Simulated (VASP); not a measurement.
VASP runs on TiN (space group Fm-3m) share one base input (PBE GGA, plane waves, VASP's PBE PAW potentials (set 64)) and change the settings named in each case.

### INCAR
```
! general
SYSTEM   =  TiN
PREC     =  Accurate
ENCUT    =  400   ! plane-wave cut-off (eV)
LREAL    =  .False.
LASPH    =  .True.

! electronic loop
EDIFF    =  1E-6   ! SCF stop (eV)
NELM     =  100   ! most electronic steps
ALGO     =  Normal   ! blocked Davidson
LMAXMIX  =  4

! smearing
ISMEAR   =  -1   ! Fermi-Dirac
SIGMA    =  0.1   ! width (eV)

! functional
GGA      =  PE

! ions
ISIF     =  2   ! forces and stress, cell fixed

! output
LWAVE    =  .False.
LCHARG   =  .False.
```

### POSCAR
```
TiN
1
    0.0000000000     2.1200000000     2.1200000000
    2.1200000000     0.0000000000     2.1200000000
    2.1200000000     2.1200000000     0.0000000000
Ti N
1 1
Direct
  0.0000000000   0.0000000000   0.0000000000
  0.5000000000   0.5000000000   0.5000000000
```

### KPOINTS
```
Automatic mesh
0
Gamma
18 18 18
0 0 0
```

POTCAR, in this order: Ti_sv N (PBE.64 set). Program: vasp_std.

| change | E(σ→0) (eV/atom) | pressure (GPa) | −TS (eV) |
|---|---|---|---|
| base run | -9.8135 | -2.53 | -0.0283 |
| GGA removed, POTCAR Ti_sv N (LDA.64 set) | -10.8145 | -17.39 | -0.0281 |
| KPOINTS 1×1×1 Γ-centred mesh | 0.0514 | 143.86 | -0.7181 |
| LDAU = .TRUE., LDAUJ = 0 0, LDAUL = 2 -1, LDAUTYPE = 2, LDAUU = 6.0 0 | -7.5031 | … | … |

Problem. Some entries are withheld; supply them.

Solution. 
- LDAU = .TRUE., LDAUJ = 0 0, LDAUL = 2 -1, LDAUTYPE = 2, LDAUU = 6.0 0, pressure (GPa): 16.46
- LDAU = .TRUE., LDAUJ = 0 0, LDAUL = 2 -1, LDAUTYPE = 2, LDAUU = 6.0 0, −TS (eV): -0.0274

Energies of different potentials or functionals have different zeros.  At 400 eV the pressure can carry a Pulay error.

Left out are runs that ran out of time, are held back, or changed the cell or the kind of run, fixed moments of cells without a moment, rows past the twelfth, gaps on odd meshes, pressures of charged cells and columns that move by less than the noise.

The structure is a typed TiN crystal. The cell was not relaxed at this level. The electron count is odd and the run is not spin-polarised, which forces a metal.
